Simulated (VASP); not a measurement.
# AgF in VASP 6.6.1, single-point calculation

INCAR

```
AMIX = 0.2
ISMEAR = 0
IBRION = -1
LWAVE = .FALSE.
NELECT = 17.9
PREC = Accurate
NELM = 120
NSW = 0
ISIF = 2
LCHARG = .FALSE.
EDIFF = 1E-7
SIGMA = 0.01
ENCUT = 520
ALGO = Normal
NBANDS = 16
METAGGA = R2SCAN
LREAL = .FALSE.
LASPH = .TRUE.
```

KPOINTS

```
KPOINTS created by Atomic Simulation Environment
0
Gamma
8 8 8
0 0 0
```

POSCAR

```
Ag F
 1.0000000000000000
     0.0000000000000000    2.7811487367000001    2.7811487367000001
     2.7811487367000001    0.0000000000000000    2.7811487367000001
     2.7811487367000001    2.7811487367000001    0.0000000000000000
 Ag  F
   1   1
Cartesian
  0.0000000000000000  0.0000000000000000  0.0000000000000000
  1.3905743683499998  1.3905743683499998  1.3905743683499998
```

The recommended PBE PAW datasets give the neutral cell 18 valence electrons.

Command

```
mpirun -np 1 vasp_std
```

Problem. How does this run end, and what does it give?

Solution. It converged. Results: pressure -7.7 GPa.

OSZICAR

```
N       E                     dE             d eps       ncg     rms          rms(c)
DAV:   1     0.750336169261E+02    0.75034E+02   -0.85815E+03   936   0.973E+02
DAV:   2    -0.296713268368E+02   -0.10470E+03   -0.96344E+02  1088   0.241E+02
DAV:   3    -0.328503228008E+02   -0.31790E+01   -0.31679E+01  1128   0.442E+01
DAV:   4    -0.328650349552E+02   -0.14712E-01   -0.14711E-01  1200   0.318E+00
DAV:   5    -0.328652070887E+02   -0.17213E-03   -0.17213E-03  1160   0.349E-01    0.524E+00
DAV:   6    -0.266677420205E+02    0.61975E+01   -0.24593E+00  1032   0.160E+01    0.558E+00
DAV:   7    -0.263686841994E+02    0.29906E+00   -0.48646E-01  1200   0.690E+00    0.368E+00
DAV:   8    -0.263509090279E+02    0.17775E-01   -0.74305E-02   944   0.242E+00    0.252E+00
DAV:   9    -0.263529583958E+02   -0.20494E-02   -0.64523E-02  1016   0.263E+00    0.601E-01
DAV:  10    -0.263523422855E+02    0.61611E-03   -0.34178E-03  1080   0.701E-01    0.390E-01
DAV:  11    -0.263539647941E+02   -0.16225E-02   -0.13418E-02  1016   0.112E+00    0.353E-01
DAV:  12    -0.263527272749E+02    0.12375E-02   -0.16263E-03  1000   0.419E-01    0.172E-01
DAV:  13    -0.263524729181E+02    0.25436E-03   -0.74819E-04  1000   0.258E-01    0.605E-02
DAV:  14    -0.263524453877E+02    0.27530E-04   -0.10510E-04  1104   0.144E-01    0.837E-03
DAV:  15    -0.263524454255E+02   -0.37798E-07   -0.86185E-06  1072   0.271E-02    0.481E-03
DAV:  16    -0.263524456311E+02   -0.20562E-06   -0.14635E-06  1008   0.143E-02    0.701E-03
DAV:  17    -0.263524448211E+02    0.81000E-06   -0.21692E-06  1072   0.142E-02    0.756E-04
DAV:  18    -0.263524448520E+02   -0.30855E-07   -0.29705E-08   736   0.170E-03
   1 F= -.26352445E+02 E0= -.26352376E+02  d E =-.137866E-03
```

The cell is charged and sits in a uniform background.

On sound settings r²SCAN gives a gap of 0.69 eV on its mesh and a pressure of -4.5 GPa for the intended cell.

Timing: the VASP run behind this (2 atoms in its input) took 77 s on one MPI rank of Intel Xeon Platinum 8488C. The host was shared with other jobs.
